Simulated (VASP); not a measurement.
Computed with PBE GGA, VASP's PBE PAW potentials (set 64) (plane waves; VASP 6.6.1).

VASP ran on this input.

**POSCAR**
```
YN
1.0
  0.0000000000   2.4524426897   2.4524426897
  2.4524426897   0.0000000000   2.4524426897
  2.4524426897   2.4524426897   0.0000000000
Y N
1 1
Cart
  0.0000000000   0.0000000000   0.0000000000
  2.4524426897   2.4524426897   2.4524426897
```

**INCAR**
```
SYSTEM = YN
PREC = Accurate
ENCUT = 650
EDIFF = 1E-7
NELM = 100
ALGO = Normal
LREAL = .FALSE.
LASPH = .TRUE.
ISMEAR = 0
SIGMA = 0.05
GGA = PE
LMAXMIX = 4
LWAVE = .FALSE.
LCHARG = .FALSE.
IBRION = 6
ISIF = 3
NFREE = 2
POTIM = 0.015
NSW = 1
```

**KPOINTS**
```
Automatic mesh
0
G
 8 8 8
0 0 0
```

POTCAR, in this order: Y_sv N (PBE.64 set). Program: vasp_std.

Output of the run:

### OUTCAR
```
 ion  position               nearest neighbor table
   1  0.000  0.000  0.000-   2 2.45   2 2.45   2 2.45   2 2.45   2 2.45   2 2.45
   2  0.500  0.500  0.500-   1 2.45   1 2.45   1 2.45   1 2.45   1 2.45   1 2.45
  LATTYP: Found a face centered cubic cell.
 ALAT       =     4.9048853794
 Subroutine PRICEL returns:
 Original cell was already a primitive cell.
 Subroutine GETGRP returns: Found 48 space group operations
The static configuration has the point symmetry O_h .
The dynamic configuration has the point symmetry O_h .
 Subroutine INISYM returns: Found 48 space group operations
 Subroutine IBZKPT returns following result:
 Found     29 irreducible k-points:

 Following reciprocal coordinates:
            Coordinates               Weight
  0.000000  0.000000  0.000000      1.000000
  0.125000  0.000000  0.000000      8.000000
  0.250000  0.000000  0.000000      8.000000
  0.375000  0.000000  0.000000      8.000000
  0.500000  0.000000  0.000000      4.000000
  0.125000  0.125000  0.000000      6.000000
  0.250000  0.125000  0.000000     24.000000
  0.375000  0.125000  0.000000     24.000000
  0.500000  0.125000  0.000000     24.000000
...
```

### OUTCAR
```


   1 f  =    4.261104 THz    26.773308 2PiTHz  142.135140 cm-1    17.622503 meV
             X         Y         Z           dx          dy          dz
      0.000000  0.000000  0.000000     0.000000    0.368886   -0.000000
      2.452443  2.452443  2.452443    -0.000000   -0.929474   -0.000000

   2 f  =    4.261104 THz    26.773308 2PiTHz  142.135140 cm-1    17.622503 meV
             X         Y         Z           dx          dy          dz
      0.000000  0.000000  0.000000    -0.368886    0.000000   -0.000000
      2.452443  2.452443  2.452443     0.929474   -0.000000    0.000000

   3 f  =    4.261104 THz    26.773308 2PiTHz  142.135140 cm-1    17.622503 meV
             X         Y         Z           dx          dy          dz
      0.000000  0.000000  0.000000     0.000000    0.000000   -0.368886
      2.452443  2.452443  2.452443     0.000000    0.000000    0.929474

   4 f/i=    0.000139 THz     0.000873 2PiTHz    0.004633 cm-1     0.000574 meV
             X         Y         Z           dx          dy          dz
      0.000000  0.000000  0.000000     0.111760    0.719682    0.577486
      2.452443  2.452443  2.452443     0.044355    0.285625    0.229191

   5 f/i=    0.000139 THz     0.000873 2PiTHz    0.004633 cm-1     0.000574 meV
             X         Y         Z           dx          dy          dz
      0.000000  0.000000  0.000000     0.913746   -0.005336   -0.170186
      2.452443  2.452443  2.452443     0.362644   -0.002118   -0.067543

   6 f/i=    0.000139 THz     0.000873 2PiTHz    0.004633 cm-1     0.000574 meV
             X         Y         Z           dx          dy          dz
      0.000000  0.000000  0.000000     0.128459   -0.588177    0.708145
      2.452443  2.452443  2.452443     0.050982   -0.233434    0.281046

 ELASTIC MODULI CONTR FROM IONIC RELAXATION (kBar)
 Direction    XX          YY          ZZ          XY          YZ          ZX
 --------------------------------------------------------------------------------
 XX           0.0000      0.0000      0.0000      0.0000      0.0000      0.0000
 YY           0.0000      0.0000      0.0000      0.0000      0.0000      0.0000
 ZZ           0.0000      0.0000      0.0000      0.0000      0.0000      0.0000
 XY           0.0000      0.0000      0.0000      0.0000      0.0000      0.0000
 YZ           0.0000      0.0000      0.0000      0.0000      0.0000      0.0000
 ZX           0.0000      0.0000      0.0000      0.0000      0.0000      0.0000
 --------------------------------------------------------------------------------

 TOTAL ELASTIC MODULI (kBar)
 Direction    XX          YY          ZZ          XY          YZ          ZX
 --------------------------------------------------------------------------------
 XX        3148.9792    829.8174    829.8174      0.0000     -0.0000     -0.0000
 YY         829.8174   3148.9792    829.8174     -0.0000      0.0000     -0.0000
 ZZ         829.8174    829.8174   3148.9792     -0.0000      0.0000      0.0000
 XY           0.0000     -0.0000     -0.0000   1244.9558     -0.0000      0.0000
 YZ          -0.0000      0.0000      0.0000     -0.0000   1244.9558      0.0000
 ZX          -0.0000     -0.0000      0.0000      0.0000      0.0000   1244.9558
 --------------------------------------------------------------------------------
```
(Selected blocks of OUTCAR.)

The compound is YN in the rock salt structure. It was relaxed first.
